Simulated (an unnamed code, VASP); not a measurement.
## Cross-check of TiAu (Au-Ti-Ti-Au stack, (111) layers) between VASP and the unnamed code

Wanted: the spread between two codes on one cell, functional and k mesh. The cell is taken from a series of runs on this material, whose earlier steps may have relaxed, scaled, displaced or heated it; both programs get it as it stands.

Method: plane waves, with VASP 6.6.1 beside it; LDA, in the unnamed code.

## (1) Set-up

The cell holds 4 atoms: 2 Au and 2 Ti. Cell: a = 2.917 Å, b = 2.917 Å, c = 38.118 Å, α = 90.0°, β = 90.0°, γ = 120.0°. It derives from TiAu. Vacuum lies along c.

## (2) the unnamed code: zone-centre phonons, LDA

The unnamed code runs on its PAW soft_1 files.

Second derivatives magnify differences that forces hide, and they need a tight electronic threshold.

input.yaml reads:

```yaml
crystal:
  lattice:
    - [2.9172558984, 2.8815e-06, 0.0]
    - [-1.4586304446, 2.5264162766, 0.0]
    - [0.0, 0.0, 38.1180212893]
  atoms:
    - { symbol: Au, position: [0.0, 0.0, 0.1554389952] }
    - { symbol: Ti, position: [0.3333333333, 0.6666666667, 0.2107614419] }
    - { symbol: Ti, position: [0.6666666667, 0.3333333333, 0.2656276619] }
    - { symbol: Au, position: [0.0, 0.0, 0.3209501086] }
  periodic: [true, true, false]
kpoints:
  mp_grid: { grid: [6, 6, 1] }
hamiltonian:
  xc: lda
  pseudopotentials: { kind: paw, paw: { folder: soft_1 }, xc_functional: pbe }
scf:
  occupations: { method: methfessel_paxton, width: 0.2 }
output:
  eigenvalues: true
phonons:
  method: dfpt
  qmesh: [2, 2, 1]
  temperatures: { t_max: 1000, t_step: 50 }
  qpath:
    path:
      - [0.0, 0.0, 0.0]
      - [0.5, 0.0, 0.0]
      - [0.33333333, 0.33333333, 0.0]
      - [0.0, 0.0, 0.0]
    npoints: 10
```

Launch:

```console
$ dft run input.yaml --threads 4 --pin off --max-ram 12288MiB --backend cpu --events-out ev --progress --plain --runs-dir out
```

Numbers of over 12 decimals in the logs are rounded to 6 here.

Log:

```text
Warning: crystal.symmetry: narrowed to the stabiliser of the run's FFT grids — unitary ops 12 → 6. A phonons.method: dfpt run fills in the rows of the dynamical matrix that it does not solve by its symmetry operations, which is exact only for operations that map its FFT grids onto themselves: filled in by any other, the frequencies could depend on the order in which like atoms are typed, or, by more than the grids' own error, on where the crystal sits among the grids' points. Excluded: 6 operations. The run can therefore solve more perturbations, solve them on more k-points, or both, and cost more. [rest of the remark cut]
Engine: dft, aarch64-unknown-linux-gnu
Pseudopotentials: kind: paw
Pseudopotential: Au, paw, valence charge 19, recommended cutoff 420 eV (normal), soft_1/Au.paw
Pseudopotential: Ti, paw, valence charge 12, recommended cutoff 420 eV (normal), soft_1/Ti.paw
Functional definition: SPW92
  exchange = slater_x
  correlation = pw_c
Crystal: 4 atoms, lattice volume = 280.938 Å³
Basis set: ecut = 420 eV, 5455 PW (Γ), exchange–correlation on 40×40×512 points (8 copies of the dense FFT grid, shifted against one another)
Bands: 38, of which v1, the nominal top of the filled ones, is band 31 counted from 1 (30 counted from 0)
Symmetry: 12 space group operations
k-points: 7 of 36 (irreducible under 6 space group operations, time reversal used)
Non-local potential: Au, projectors of the file, l = 0: 3, l = 1: 2, l = 2: 2, l = 3: 1
Non-local potential: Ti, projectors of the file, l = 0: 3, l = 1: 2, l = 2: 3, l = 3: 1
PAW form: soft (Blöchl's): semilocal exchange-correlation on the pseudo side does not see the compensation charge
PAW frozen core: Au, regenerated for the run's functional, and the local potential with it (the file was generated under x = pbe(κ = 0.804, μ = 0.219515), c = pbe(β = 0.066725))
PAW frozen core: Ti, regenerated for the run's functional, and the local potential with it (the file was generated under x = pbe(κ = 0.804, μ = 0.219515), c = pbe(β = 0.066725))
PAW one-centre angular grid: Au, 590 points (default); XC on 64 Gauss nodes
PAW one-centre angular grid: Ti, 590 points (default); XC on 64 Gauss nodes
Initial density: superposition of atomic densities (neutral atoms: chi_scale 0, normalization atom)
Initial wavefunctions: pseudopotential atomic-orbital guess
Functional: x = slater, c = lda
SCF iter   1: F=—  HF=-30643.307241 eV  |F-HF|=—  |Δ(HF+E_count)|=         —  Δρ=1.15e-1  dr2=2.48e2  ethr=3.10e-3  ⟨swp⟩=14.1  Hψ=1906  notcnv=0
preconditioner: auto → LDOS  [metal: Δε(μ)=0.045 eV  Ē_g=4.025 eV  σ=0.200 eV  W_gap=0.19  n_scr=24 (ndim 8)  ℏωp=12.1 eV  f_vac=0.733  D(μ)=8.94/eV (n_scr^D=28)  β→1.0]
SCF iter   2: F=—  HF=-30637.388836 eV  |F-HF|=—  |Δ(HF+E_count)|=    5.92e0  S|Δr|=    0.00e0  Δρ=7.32e-2  dr2=3.46e1  ethr=3.10e-3  ⟨swp⟩=17.7  Hψ=3187  notcnv=0  defer=4
automatic band count: the SCF goes on with 45 bands, as 38 were too few: they end inside the smearing window of the response
SCF iter   3: F=—  HF=-30634.215907 eV  |F-HF|=—  |Δ(HF+E_count)|=    3.17e0  S|Δr|=    0.00e0  Δρ=2.78e-2  dr2=1.41e1  ethr=3.10e-3  ⟨swp⟩=4.1  Hψ=855  notcnv=0  defer=29
SCF iter   4: F=—  HF=-30633.426744 eV  |F-HF|=—  |Δ(HF+E_count)|=   7.89e-1  S|Δr|=    0.00e0  Δρ=1.61e-2  dr2=3.24e0  ethr=3.10e-3  ⟨swp⟩=3.0  Hψ=709  notcnv=0  defer=28
SCF iter   5: F=—  HF=-30633.194661 eV  |F-HF|=—  |Δ(HF+E_count)|=   2.32e-1  S|Δr|=    0.00e0  Δρ=8.33e-3  dr2=7.68e-1  ethr=3.10e-3  ⟨swp⟩=2.1  Hψ=373  notcnv=0  defer=28
SCF iter   6: F=—  HF=-30633.160013 eV  |F-HF|=—  |Δ(HF+E_count)|=   3.46e-2  S|Δr|=    0.00e0  Δρ=2.16e-3  dr2=1.64e-2  ethr=1.24e-3  ⟨swp⟩=2.3  Hψ=520  notcnv=0  defer=28
SCF iter   7: F=—  HF=-30633.159513 eV  |F-HF|=—  |Δ(HF+E_count)|=   5.00e-4  S|Δr|=    0.00e0  Δρ=8.80e-4  dr2=2.71e-3  ethr=2.64e-5  ⟨swp⟩=3.7  Hψ=659  notcnv=0  defer=28
SCF iter   8: F=—  HF=-30633.159383 eV  |F-HF|=—  |Δ(HF+E_count)|=   1.30e-4  S|Δr|=    0.00e0  Δρ=3.11e-4  dr2=6.38e-4  ethr=4.36e-6  ⟨swp⟩=3.7  Hψ=569  notcnv=0  defer=28
SCF iter   9: F=—  HF=-30633.159328 eV  |F-HF|=—  |Δ(HF+E_count)|=   5.48e-5  S|Δr|=    0.00e0  Δρ=2.39e-4  dr2=3.26e-4  ethr=1.03e-6  ⟨swp⟩=3.4  Hψ=668  notcnv=0  defer=28
SCF iter  10: F=—  HF=-30633.159253 eV  |F-HF|=—  |Δ(HF+E_count)|=   7.52e-5  S|Δr|=    0.00e0  Δρ=7.64e-5  dr2=3.23e-5  ethr=5.26e-7  ⟨swp⟩=3.3  Hψ=486  notcnv=0  defer=28
SCF iter  11: F=—  HF=-30633.159234 eV  |F-HF|=—  |Δ(HF+E_count)|=   1.86e-5  S|Δr|=    0.00e0  Δρ=1.83e-5  dr2=3.18e-6  ethr=5.21e-8  ⟨swp⟩=3.6  Hψ=647  notcnv=0  defer=28
SCF iter  12: F=—  HF=-30633.159436 eV  |F-HF|=—  |Δ(HF+E_count)|=   2.02e-4  S|Δr|=    0.00e0  Δρ=5.37e-6  dr2=2.37e-7  ethr=5.12e-9  ⟨swp⟩=3.0  Hψ=548  notcnv=0  defer=28
SCF iter  13: F=—  HF=-30633.159436 eV  |F-HF|=—  |Δ(HF+E_count)|=   3.54e-8  S|Δr|=    0.00e0  Δρ=2.06e-6  dr2=2.79e-8  ethr=3.82e-10  ⟨swp⟩=3.7  Hψ=587  notcnv=0  defer=28
SCF iter  14: F=—  HF=-30633.159436 eV  |F-HF|=—  |Δ(HF+E_count)|=   1.21e-8  S|Δr|=    0.00e0  Δρ=4.98e-7  dr2=5.83e-10  ethr=4.50e-11  ⟨swp⟩=3.9  Hψ=559  notcnv=0  defer=28
SCF iter  15: F=—  HF=-30633.159436 eV  |F-HF|=—  |Δ(HF+E_count)|=   5.26e-9  S|Δr|=    0.00e0  Δρ=1.44e-7  dr2=5.40e-11  ethr=1.00e-12  ⟨swp⟩=3.9  Hψ=698  notcnv=0  defer=28
SCF iter  16: F=-30633.159436 eV  HF=-30633.159436 eV  |F-HF|=2.55e-10  |Δ(HF+E_count)|=  3.06e-10  S|Δr|=    0.00e0  Δρ=4.16e-8  dr2=9.45e-12  ethr=1.00e-12  ⟨swp⟩=26.6  Hψ=2764  notcnv=0
SCF 1 converged in 16 iterations: F = -30633.159436 eV  dr2 = 9.45e-12
  greatest PAW one-centre occupation: 1.001 electrons in one spin orbital (limit 2), on the Au atom at site 3 (counted from 0), in its partial waves of l = 0
phonons: the bands overlap, so this run is a metal and interpolates without the dipole-dipole term. If the crystal is really an insulator or semiconductor, its LO-TO splitting is missing
NSCF: frozen V_eff on 7 k-points
WARN: eigensolver did not converge (k=2): 1 band(s) unlocked after 2 eigensolves, warm-restarted (20 sweeps on the last) at ethr=4.18e-12 eV (storage-precision floor; scheduled 1.00e-12 eV) (lowest unlocked band 44, counted from 0; max residual 2.21e-5 eV among the unlocked bands, 2.21e-5 eV over every band; other slots of this pass that fall short are told together in one closing line; warning suppressed until the next SCF loop or pass starts)
WARN: eigensolver did not converge in 4 slots of this pass, the one above among them; of largest residual over every band (k=6): 1 band(s) unlocked (lowest unlocked band 44, counted from 0; max residual 6.73e-3 eV among the unlocked bands, 6.73e-3 eV over every band); of lowest unlocked band (k=2): band 44
NSCF: frozen V_eff on 20 k-points
DFPT response loops at q = (0, 0, 0) (fractional): preconditioner auto → none (partly filled bands, converged f_vac=0.731); β = 0.50; Broyden in place of MSR1
NSCF: frozen V_eff on 40 k-points
DFPT response loops at q = (0, -0.5, 0) (fractional): mixed as the last ones told, above
SCF converged after 16 iterations
Stability not checked: this state was not tested for a lower state beside it, because cold or Methfessel-Paxton smearing, or corrected tetrahedra, fill the levels in a way that the test cannot read (fill_not_monotonic; see scf.lower_state_search)
Free energy (F): -30633.159436 eV
Harris-Foulkes:  -30633.159436 eV  (|F-HF|=2.55e-10)
Internal energy: -30633.162495 eV  (E = F + TS)
E sigma→0 (E₀):  -30633.160201 eV
Entropy (-TS):   0.003059 eV (0.765 meV/atom)
Fermi energy:    -4.562057 eV
--- Per-component energies (eV) ---
  E_band       = -2128.892163
  E_kinetic    = 1723.026444
  E_local      = -314724.484639  (includes V_loc(G=0)·N_el)
  E_nonlocal   = 338.596350
  E_hartree    = 156251.369970
  E_xc         = -659.900097
  E_vxc        = -814.433323  (∫ρ·V_xc dr)
  E_paw        = -20883.384424  (= ΣΔE_a)
  E_vpaw       = -1154.339574  (= ΣTr[D̂ρ^β])
  E_aug_tail   = 0.002836  (compensation charges beyond the density's cutoff)
  E_ewald      = 147319.913670
  E_core_change = 1.697393  (= ΣΔE_core)
  E_smearing   = 0.003059  (= −TS)
  E_closure    = -0.000000  (closes the sum)
  Σ components = -30633.159436   (vs F -30633.159436, Δ=0.00e0)
--- Band table (eV; the first three rows and the last of 7) ---
  k-point 0: bands = [... 27 lower, -8.0802, -7.7811, -6.9274, -4.5424, -3.9965, -3.9965, -3.9947, -3.7795, ... 10 higher]
  k-point 1: bands = [... 27 lower, -8.1804, -7.2897, -6.3671, -4.7760, -4.4451, -4.0383, -3.6880, -3.4322, ... 10 higher]
  k-point 2: bands = [... 27 lower, -7.5203, -6.7338, -5.9605, -5.2759, -4.0533, -3.7956, -3.6187, -3.4053, ... 10 higher]
  k-point 6: bands = [... 27 lower, -5.4339, -5.4339, -5.0130, -4.7331, -3.9694, -3.9694, -2.5523, -1.8846, ... 10 higher]
  ° read free of the cell's end (the report's vacuum.weakly_bound_levels)
--- Phonons (Γ-DFPT): 8 representative perturbations + reference (Σ response iterations 47) ---
  ASR residual: 5.349e-5 → 0.000e0 eV/Å²; symmetrization residual: 5.096e-5 eV/Å²
  The last average, over the group as it would stand without the narrowing to the FFT grids, took up to 7.480e-6 eV/Å² of the zone centre's force constants
  ASR residual per site (eV/Å²): 3.85e-5 5.09e-5 4.60e-5 5.35e-5
  Γ frequencies (cm⁻¹): 0.00 0.00 0.00 37.06 37.06 76.45 99.85 99.85 173.51 173.51 199.74 333.63
--- Phonons (arbitrary-q DFPT): 2 irreducible q on the 2×2×1 mesh ---
  q = [0.0000, 0.0000, 0.0000] (star 1, of the zone-centre solve; hermiticity 6.05e-6, symmetrization 2.04e-6, taken by the last average 5.99e-7): -0.00 0.00 0.00 37.06 37.06 76.45 99.85 99.85 173.51 173.51 199.74 333.63
  q = [0.0000, -0.5000, 0.0000] (star 3, 12 solved perturbations in 212 linear systems a pass and spin channel, the states on 20 of 36 k-point pairs; hermiticity 6.00e-5, symmetrization 2.57e-5, taken by the last average 8.55e-7): 45.74 54.75 55.02 64.55 114.23 114.50 139.06 191.83 225.03 240.99 313.78 317.10
  sum rule: each row above includes the acoustic sum rule's correction from the zone centre's row sums; it moved no ω² by more than (0.54 cm⁻¹)²
  mesh force constants: q→R imaginary residual 1.17e-17; ASR residual 5.349e-5 → 0.000e0 eV/Å²; symmetrization residual 5.329e-15 eV/Å²
  interpolated dispersion: 31 rows × 12 modes
  density of states and harmonic sums: on the 24×24×1 q-mesh, interpolated from the force constants of a 2×2×1 supercell (no non-analytic term)
  largest difference from the sums on the solved wave vectors: F 1.62e-1 eV, S 2.25e-4 and C_V 6.33e-5 eV/K
  zero-point energy: 0.109175 eV/cell   skipped modes (ω ≤ 0): 4, of them read as no rigid motion or as one in doubt: 1 (1.042e-2 modes/cell left out, lowest -4.96 cm⁻¹)   left out of the sums: 1.30e-3 of the cell's modes: C_V's classical limit lies that fraction below 3 k_B per atom; for a crystal, a wire or a layer, F and S can be off by more, and a phonons.interpolated_qmesh denser along its periods is the remedy for the sampling
```

Run time: 2.8 min. Hardware: 4 threads of Arm Neoverse V1, shared host; peak memory 1.1 GiB.

In the SCF lines HF is the Harris–Foulkes energy and dr2 the Hartree energy of the density residual, in eV; the loop may stop once dr2 is under the threshold and the program's other checks hold. Hψ counts applications of the Hamiltonian.

[end of part 1 of 3]

[Lines on the potential files, build, host, timing and source positions are cut from VASP's logs without a mark.]

[Logs are printed without paths, hosts, clocks, repeated set-up lines and the standing remarks that a program may print on its own settings, such as how far it seeks lower states.]

[Hosts, paths, dates, database ids (printed as entryN), source tags and the programs' standing remarks are cut or masked in the printed files.]

[VASP runs that did not converge can be left out without a line of their own.]
